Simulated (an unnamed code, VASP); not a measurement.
**Cross-check of Ca3V between VASP and the unnamed code**

One calculation is typed for both programs; each brings its own data sets. How far apart do they land? The cell is generated by rule, not measured, and may not be a known phase. The cell is taken from a series of runs on this material, whose earlier steps may have relaxed, scaled, displaced or heated it; both programs get it as it stands.

Main program and level: unnamed code; plane waves, with VASP 6.6.1 beside it; PBE.

The structure was built from a prototype and need not be the compound's stable phase.

### 1. The starting structure

The structure is cubic, space group Fm-3m (No. 225). Conventional cell: a = 8.125 Å, b = 8.125 Å, c = 8.125 Å, α = 90.00°, β = 90.00°, γ = 90.00°. Nearest to V lie 8 Ca at 3.52 Å. Nearest to Ca lie 8 Ca at 3.52 Å. Ca has 4 Ca at 3.52 Å and 4 V at 3.52 Å nearest. Farther neighbours are not listed.

### 2. VASP: single point, PBE

A single point takes one fixed geometry, so differences don't come from the geometry; what else differs is listed under the comparison.

Lines of VASP's logs that name or quote its potential files are left out.

The input, INCAR:

```
SYSTEM = Ca3V
ALGO = Normal ; EDIFF = 1E-7
ENCUT = 520 ; GGA = PE
ISIF = 2 ; ISMEAR = 0
LASPH = .TRUE. ; LCHARG = .FALSE.
LREAL = .FALSE. ; LWAVE = .FALSE.
NBANDS = 30 ; NELM = 100
PREC = Accurate ; SIGMA = 0.1
```

The input, POSCAR:

```
Ca3V
1.0
   -4.0626793600      0.0000000000      4.0626793600
    0.0000000000      4.0626793600      4.0626793600
   -4.0626793600      4.0626793600      0.0000000000
V Ca
1 3
Direct
    0.0000000000      0.0000000000      0.0000000000
    0.5000000000      0.5000000000      0.5000000000
    0.7500000000      0.7500000000      0.7500000000
    0.2500000000      0.2500000000      0.2500000000
```

The input, KPOINTS:

```
k-points
0
G
  4 4 4
  0 0 0
```

PAW data sets: V_sv and Ca_sv (PBE family, release 64).

Launch:

```sh
$ mpirun -np 1 vasp_std > vasp.out
```

Numbers of over 12 decimals in the logs are rounded to 6 here.

What it wrote:

```text
[banner, memory and clock lines left out]
POSCAR found type information on POSCAR V Ca
 POSCAR found :  2 types and       4 ions
 LDA part: xc-table for (Slater+PW92), standard interpolation
 POSCAR, INCAR and KPOINTS ok, starting setup
 FFT: planning ... GRIDC
 FFT: planning ... GRID_SOFT
 FFT: planning ... GRID
 WAVECAR not read
 entering main loop
N       E                     dE             d eps       ncg     rms          rms(c)
DAV:   1     0.452072849528E+03    0.45207E+03   -0.21154E+04   480   0.136E+03
DAV:   2     0.994902207748E+01   -0.44212E+03   -0.43658E+03   480   0.440E+02
DAV:   3    -0.139368951374E+02   -0.23886E+02   -0.23126E+02   790   0.821E+01
DAV:   4    -0.161091690144E+02   -0.21723E+01   -0.21530E+01   760   0.187E+01
DAV:   5    -0.162454375333E+02   -0.13627E+00   -0.13615E+00   748   0.379E+00    0.174E+01
DAV:   6    -0.525805486509E+02   -0.36335E+02   -0.24666E+02   540   0.387E+01    0.571E+01
DAV:   7    -0.115373862917E+02    0.41043E+02   -0.15792E+02   632   0.370E+01    0.512E+00
DAV:   8    -0.117149710201E+02   -0.17758E+00   -0.41121E+00   664   0.558E+00    0.234E+00
DAV:   9    -0.116726749818E+02    0.42296E-01   -0.22581E-01   622   0.272E+00    0.140E+00
DAV:  10    -0.116604517729E+02    0.12223E-01   -0.34204E-02   718   0.746E-01    0.633E-01
DAV:  11    -0.116610234043E+02   -0.57163E-03   -0.95166E-03   626   0.573E-01    0.571E-01
DAV:  12    -0.116588536934E+02    0.21697E-02   -0.53061E-03   700   0.283E-01    0.607E-02
DAV:  13    -0.116588629752E+02   -0.92818E-05   -0.47059E-04   604   0.128E-01    0.675E-02
DAV:  14    -0.116588507614E+02    0.12214E-04   -0.75020E-05   720   0.449E-02    0.121E-02
DAV:  15    -0.116588502407E+02    0.52076E-06   -0.71811E-06   684   0.102E-02    0.670E-03
DAV:  16    -0.116588505032E+02   -0.26251E-06   -0.16550E-06   680   0.876E-03    0.379E-03
DAV:  17    -0.116588502516E+02    0.25162E-06   -0.29598E-07   450   0.275E-03    0.814E-04
DAV:  18    -0.116588501124E+02    0.13915E-06   -0.27268E-08   264   0.118E-03    0.207E-04
DAV:  19    -0.116588500957E+02    0.16730E-07   -0.11577E-08   240   0.542E-04
   1 F= -.11658850E+02 E0= -.11634206E+02  d E =-.492884E-01
```

From OUTCAR (step 2):

```text
 ion  position               nearest neighbor table
   1  0.000  0.000  0.000-
   2  0.500  0.500  0.500-
   3  0.750  0.750  0.750-
   4  0.250  0.250  0.250-

----------------------------------------------------------------------------------------

  volume of cell :     134.1120

  direct lattice vectors                    reciprocal lattice vectors
    -4.062679360  0.000000000  4.062679360    -0.123071489 -0.123071489  0.123071489
     0.000000000  4.062679360  4.062679360     0.123071489  0.123071489  0.123071489
    -4.062679360  4.062679360  0.000000000    -0.123071489  0.123071489 -0.123071489

 Following reciprocal coordinates:
            Coordinates               Weight
  0.000000  0.000000  0.000000      1.000000
  0.250000  0.000000  0.000000      8.000000
  0.500000  0.000000  0.000000      4.000000
  0.250000  0.250000  0.000000      6.000000
  0.500000  0.250000  0.000000     24.000000
 -0.250000  0.250000  0.000000     12.000000
  0.500000  0.500000  0.000000      3.000000
 -0.250000  0.500000  0.250000      6.000000
   k-points           NKPTS =      8   k-points in BZ     NKDIM =      8   number of bands    NBANDS=     30
   number of dos      NEDOS =    301   number of ions     NIONS =      4
   total plane-waves  NPLWV = 110592
   dimension x,y,z NGX =    48 NGY =   48 NGZ =   48
   dimension x,y,z NGXF=    96 NGYF=   96 NGZF=   96
   ions per type =               1   3
   NGX,Y,Z   is equivalent  to a cutoff of  13.89, 13.89, 13.89 a.u.
   NGXF,Y,Z  is equivalent  to a cutoff of  27.78, 27.78, 27.78 a.u.
 SYSTEM =  Ca3V
   PREC   = accura    normal or accurate (medium, high low for compatibility)
   ISTART =      0    job   : 0-new  1-cont  2-samecut
   ICHARG =      2    charge: 1-file 2-atom 10-const
   ISPIN  =      1    spin polarized calculation?
   LNONCOLLINEAR =      F non collinear calculations
   LSORBIT =      F    spin-orbit coupling
[...]
k-point     2 :       0.2500    0.0000    0.0000
  band No.  band energies     occupation
      1     -61.5160      2.00000
      2     -38.9514      2.00000
      3     -38.5899      2.00000
      4     -38.5850      2.00000
      5     -35.3623      2.00000
      6     -35.3623      2.00000
      7     -35.3623      2.00000
      8     -19.9827      2.00000
      9     -19.9827      2.00000
     10     -19.9796      2.00000
     11     -19.6145      2.00000
     12     -19.6145      2.00000
     13     -19.6066      2.00000
     14     -19.5842      2.00000
     15     -19.5714      2.00000
     16     -19.5714      2.00000
     17      -1.1120      2.00000
     18       1.9596      2.00000
     19       2.3715      2.00000
     20       2.3715      2.00000
     21       2.6358      1.93086
     22       2.6358      1.93086
     23       2.6616      1.85369
     24       3.1628      0.00000
     25       3.1628      0.00000
     26       4.4158      0.00000
     27       4.4158      0.00000
     28       4.4277      0.00000
     29       4.6974      0.00000
     30       4.6974      0.00000

 k-point     3 :       0.5000    0.0000    0.0000
  band No.  band energies     occupation
      1     -61.5160      2.00000
      2     -38.9508      2.00000
      3     -38.5880      2.00000
      4     -38.5876      2.00000
      5     -35.3623      2.00000
      6     -35.3623      2.00000
      7     -35.3623      2.00000
      8     -19.9865      2.00000
      9     -19.9865      2.00000
     10     -19.9790      2.00000
     11     -19.6034      2.00000
     12     -19.6023      2.00000
     13     -19.6023      2.00000
     14     -19.5900      2.00000
     15     -19.5799      2.00000
     16     -19.5799      2.00000
     17       0.0770      2.00000
     18       0.3790      2.00000
     19       2.4680      1.99997
     20       2.4680      1.99997
     21       2.6976      1.65483
     22       2.8686      0.14044
     23       2.8686      0.14044
     24       2.9673      0.00410
     25       2.9673      0.00410
     26       3.9330      0.00000
     27       4.3240      0.00000
     28       4.3240      0.00000
     29       4.8525      0.00000
     30       4.8525      0.00000

 k-point     4 :       0.2500    0.2500    0.0000
  band No.  band energies     occupation
      1     -61.5160      2.00000
      2     -38.9512      2.00000
      3     -38.5899      2.00000
      4     -38.5852      2.00000
      5     -35.3623      2.00000
      6     -35.3623      2.00000
      7     -35.3623      2.00000
      8     -19.9876      2.00000
      9     -19.9876      2.00000
     10     -19.9731      2.00000
     11     -19.6124      2.00000
     12     -19.6124      2.00000
     13     -19.6002      2.00000
     14     -19.5976      2.00000
     15     -19.5686      2.00000
     16     -19.5686      2.00000
     17      -0.9538      2.00000
     18       2.1493      2.00000
     19       2.1505      2.00000
     20       2.1956      2.00000
     21       2.5315      1.99901
     22       2.6871      1.72535
     23       2.6871      1.72534
     24       3.2283      0.00000
     25       3.2283      0.00000
     26       4.3049      0.00000
     27       4.3935      0.00000
     28       4.5522      0.00000
     29       4.5843      0.00000
     30       4.5843      0.00000

------------------------ aborting loop because EDIFF is reached ----------------------------------------

  FORCE on cell =-STRESS in cart. coord.  units (eV):
  Direction    XX          YY          ZZ          XY          YZ          ZX
  --------------------------------------------------------------------------------------
  augment   146.36525   146.36525   146.36525    -0.00001     0.00001    -0.00001
  -------------------------------------------------------------------------------------
  Total       -1.6025067     -1.6025067     -1.6025067      0.0000000     -0.0000000      0.0000000
  in kB      -19.1444455    -19.1444455    -19.1444455      0.0000000     -0.0000000      0.0000000
  external PRESSURE =     -19.1444455 kB  Pullay stress =       0.0000000 kB

 VOLUME and BASIS-vectors are now :
 -----------------------------------------------------------------------------
  energy-cutoff  :      520.00
  volume of cell :      134.11
      direct lattice vectors                 reciprocal lattice vectors
    -4.062679360  0.000000000  4.062679360    -0.123071489 -0.123071489  0.123071489
     0.000000000  4.062679360  4.062679360     0.123071489  0.123071489  0.123071489
    -4.062679360  4.062679360  0.000000000    -0.123071489  0.123071489 -0.123071489

 POSITION                                       TOTAL-FORCE (eV/Angst)
 -----------------------------------------------------------------------------------
      0.00000      0.00000      0.00000         0.000000     -0.000000     -0.000000
     -4.06268      4.06268      4.06268         0.000000     -0.000000     -0.000000
     -6.09402      6.09402      6.09402         0.000000     -0.000000     -0.000000
     -2.03134      2.03134      2.03134        -0.000000      0.000000      0.000000
 -----------------------------------------------------------------------------------
    total drift:                                0.000000     -0.000000     -0.000000

  FREE ENERGIE OF THE ION-ELECTRON SYSTEM (eV)
  ---------------------------------------------------
  free  energy   TOTEN  =       -11.6588500957 eV

  energy  without entropy=      -11.6095616907  energy(sigma->0) =      -11.63420589

[... 4 further parts left out ...]
```

This run has no spin polarisation, so a moment on V, if there is one, isn't seen. Its electron count is odd, so without a moment it is a metal by construction.

### 3. The unnamed code: single point, PBE

The unnamed code runs on its PAW soft_1 files.

The same cell, functional, mesh and smearing now go to the unnamed code, which takes its cutoff from its data sets.

The input, input.yaml:

```yaml
crystal:
  lattice:
    - [-4.06267936, 0.0, 4.06267936]
    - [0.0, 4.06267936, 4.06267936]
    - [-4.06267936, 4.06267936, 0.0]
  atoms:
    - { symbol: V, position: [0.0, 0.0, 0.0] }
    - { symbol: Ca, position: [0.5, 0.5, 0.5] }
    - { symbol: Ca, position: [0.75, 0.75, 0.75] }
    - { symbol: Ca, position: [0.25, 0.25, 0.25] }
kpoints:
  mp_grid: { grid: [4, 4, 4] }
hamiltonian:
  xc: pbe
  pseudopotentials: { kind: paw, paw: { folder: soft_1 } }
scf:
  occupations: { method: gaussian, width: 0.1 }
output:
  forces: true
  stress: true
  eigenvalues: true
```

Launch:

```sh
$ dft run input.yaml --threads 2 --pin off --max-ram 5120MiB --backend cpu --events-out ev --progress --plain --runs-dir out
```

What it wrote:

```text
Engine: dft, x86_64-unknown-linux-gnu
Pseudopotentials: kind: paw
Pseudopotential: V, paw, valence charge 13, recommended cutoff 420 eV (normal), soft_1/V.paw
Pseudopotential: Ca, paw, valence charge 10, recommended cutoff 420 eV (normal), soft_1/Ca.paw
Functional definition: PBE
  parameter kappa = 0.804
  parameter beta = 0.066725
  exchange = pbe_x(kappa = kappa, mu = beta*pi^2/3)
  correlation = pbe_c(beta = beta)
Crystal: 4 atoms, lattice volume = 134.112 Å³
Basis set: ecut = 420 eV, 2685 PW (Γ), exchange–correlation on 80×80×80 points (8 copies of the dense FFT grid, shifted against one another)
Bands: 26, of which v1, the nominal top of the filled ones, is band 22 counted from 1 (21 counted from 0)
Symmetry: 48 space group operations
Space group: Fm-3m (ITA 225), of the structure as read, at distance tolerance 5.1e-5 Å
k-points: 8 of 64
Non-local potential: V, projectors of the file, l = 0: 3, l = 1: 2, l = 2: 3, l = 3: 1
Non-local potential: Ca, projectors of the file, l = 0: 3, l = 1: 2, l = 2: 2
PAW form: soft (Blöchl's): semilocal exchange-correlation on the pseudo side does not see the compensation charge
PAW one-centre angular grid: V, 590 points (default); XC on 64 Gauss nodes
PAW one-centre angular grid: Ca, 110 points (default); XC on 64 Gauss nodes
Initial density: superposition of atomic densities (chi_scale 0.1, normalization cell, long waves kept (reshape's long-wave potential 0.00 eV rms))
Initial wavefunctions: pseudopotential atomic-orbital guess
Functional: x = pbe(κ = 0.804, μ = 0.219515), c = pbe(β = 0.066725)
SCF iter   1: F=—  HF=-8362.776169 eV  |F-HF|=—  |Δ(HF+E_count)|=         —  Δρ=1.28e-1  dr2=4.44e1  ethr=3.10e-3  ⟨swp⟩=6.1  Hψ=923  notcnv=0
preconditioner: auto → Resta (q_TF=auto, 2.257 Å⁻¹)  ε∞=31.7  [insulator: Δε(μ)=0.162 eV  Ē_g=1.920 eV  σ=0.100 eV  W_gap=0.65  n_scr=26 (ndim 8)  ℏωp=10.6 eV  f_vac=0.000  D(μ)=3.03/eV (n_scr^D=14)  ε∞_Penn≈31.7]
SCF iter   2: F=—  HF=-8381.294162 eV  |F-HF|=—  |Δ(HF+E_count)|=    1.85e1  Δρ=4.05e-1  dr2=3.25e2  ethr=3.10e-3  ⟨swp⟩=3.0  Hψ=795  notcnv=0  recentre
SCF iter   3: F=—  HF=-8359.821995 eV  |F-HF|=—  |Δ(HF+E_count)|=    2.15e1  Δρ=1.44e-2  dr2=4.35e-1  ethr=3.10e-3  ⟨swp⟩=4.1  Hψ=564  notcnv=0  defer=2
SCF iter   4: F=—  HF=-8359.834998 eV  |F-HF|=—  |Δ(HF+E_count)|=   1.30e-2  Δρ=7.42e-3  dr2=7.65e-2  ethr=1.01e-3  ⟨swp⟩=3.0  Hψ=340  notcnv=0
SCF iter   5: F=—  HF=-8359.867057 eV  |F-HF|=—  |Δ(HF+E_count)|=   3.21e-2  Δρ=5.55e-3  dr2=6.92e-2  ethr=1.78e-4  ⟨swp⟩=2.8  Hψ=372  notcnv=0  defer=1
SCF iter   6: F=—  HF=-8359.865397 eV  |F-HF|=—  |Δ(HF+E_count)|=   1.66e-3  Δρ=3.08e-3  dr2=1.91e-2  ethr=1.61e-4  ⟨swp⟩=1.0  Hψ=216  notcnv=0
SCF iter   7: F=—  HF=-8359.864658 eV  |F-HF|=—  |Δ(HF+E_count)|=   7.39e-4  Δρ=7.12e-4  dr2=6.52e-4  ethr=4.44e-5  ⟨swp⟩=2.0  Hψ=231  notcnv=0
SCF iter   8: F=—  HF=-8359.864583 eV  |F-HF|=—  |Δ(HF+E_count)|=   7.48e-5  Δρ=3.51e-4  dr2=1.56e-4  ethr=1.52e-6  ⟨swp⟩=1.9  Hψ=232  notcnv=0
SCF iter   9: F=—  HF=-8359.864532 eV  |F-HF|=—  |Δ(HF+E_count)|=   5.12e-5  Δρ=1.78e-4  dr2=4.06e-5  ethr=3.62e-7  ⟨swp⟩=2.0  Hψ=244  notcnv=0
SCF iter  10: F=—  HF=-8359.864518 eV  |F-HF|=—  |Δ(HF+E_count)|=   1.35e-5  Δρ=2.07e-5  dr2=6.15e-7  ethr=9.45e-8  ⟨swp⟩=2.0  Hψ=391  notcnv=0
SCF iter  11: F=-8359.864518 eV  HF=-8359.864518 eV  |F-HF|=2.10e-9  |Δ(HF+E_count)|=   4.15e-8  Δρ=1.82e-6  dr2=5.66e-9  ethr=2.33e-10  ⟨swp⟩=7.8  Hψ=928  notcnv=0
SCF 1 converged in 11 iterations: F = -8359.864518 eV  dr2 = 5.66e-9
  greatest PAW one-centre occupation: 0.999 electrons in one spin orbital (limit 2), on the V atom at site 0 (counted from 0), in its partial waves of l = 0
SCF converged after 11 iterations
Free energy (F): -8359.864518 eV
Harris-Foulkes:  -8359.864518 eV  (|F-HF|=2.10e-9)
Internal energy: -8359.815475 eV  (E = F + TS)
E sigma→0 (E₀):  -8359.839996 eV
Entropy (-TS):   -0.049044 eV (-12.261 meV/atom)
Fermi energy:    6.283455 eV
--- Per-component energies (eV) ---
  E_band       = -753.035053
  E_kinetic    = 1048.347089
  E_local      = -3978.168370  (includes V_loc(G=0)·N_el)
  E_nonlocal   = 355.310665
  E_hartree    = 1431.585293
  E_xc         = -491.792711
  E_vxc        = -612.455736  (∫ρ·V_xc dr)
  E_paw        = -3721.811950  (= ΣΔE_a)
  E_vpaw       = -429.242990  (= ΣTr[D̂ρ^β])
  E_aug_tail   = 0.001069  (compensation charges beyond the density's cutoff)
  E_ewald      = -3003.286559
  E_smearing   = -0.049044  (= −TS)
  E_closure    = 0.000000  (closes the sum)
  Σ components = -8359.864518   (vs F -8359.864518, Δ=0.00e0)
--- Forces (eV/Å), atoms counted from 1 ---
  atom   1  V      0.00000000     0.00000000     0.00000000
  atom   2  Ca    -0.00000000    -0.00000000     0.00000000
  atom   3  Ca     0.00000000    -0.00000000    -0.00000000
  atom   4  Ca    -0.00000000    -0.00000000     0.00000000
  max |Σ_I F_I| component: 1.62e-17 eV/Å
--- Stress (GPa, compression-positive) ---
       -1.941842      -0.000000      -0.000000
        0.000000      -1.941842      -0.000000
       -0.000000       0.000000      -1.941842
  P = ⅓ Tr σ = -1.9418 GPa (-19.418 kbar)
--- Band table (eV; the first three rows and the last of 8) ---
  k-point 0: bands = [... 18 lower, 5.7853, 6.0743, 6.0743, 6.0743, 6.7315, 6.7315, 6.7315, 8.0705]
  k-point 1: bands = [... 18 lower, 5.8913, 5.8913, 6.1546, 6.1546, 6.1812, 6.6822, 6.6822, 7.9349]
  k-point 2: bands = [... 18 lower, 5.9867, 5.9867, 6.2166, 6.3881, 6.3881, 6.4866, 6.4866, 7.4532]
  k-point 7: bands = [... 18 lower, 4.8136, 4.8179, 6.2734, 6.4469, 6.4613, 6.4613, 6.6511, 7.7261]
```

The job ended after 0.89 s (2 threads of AMD EPYC 9R14 (Zen 4), shared host; peak memory 0.42 GiB).

In the SCF lines HF is the Harris–Foulkes energy and dr2 the Hartree energy of the density residual, in eV; the loop may stop once dr2 is under the threshold and the program's other checks hold. Hψ counts applications of the Hamiltonian.

The run ends at a pressure of -1.94 GPa.

### 4. Comparison

Known differences besides the potentials themselves: the cutoff is 420 eV in the unnamed code and 520 eV in VASP. Total energies have different zeros and are not compared.

The two programs side by side:

```
      quantity  unnamed  VASP  difference
pressure (GPa)   -1.94  -1.91       -0.03
```

### 5. Summary of results

```
difference in pressure (single point, PBE) : -0.027 GPa
```

**Reading.** The difference in pressure is -0.027 GPa (single point, PBE), within the 1 GPa picked in this series as the mark of a large difference. How closely two codes agree says nothing of how well the functional describes the real material.

[Lines on the potential files, build, host, timing and source positions are cut from VASP's logs without a mark.]

[Logs are printed without paths, hosts, clocks, repeated set-up lines and the standing remarks that a program may print on its own settings, such as how far it seeks lower states.]

[Hosts, paths, dates, database ids (printed as entryN), source tags and the programs' standing remarks are cut or masked in the printed files.]

[VASP runs that did not converge can be left out without a line of their own.]
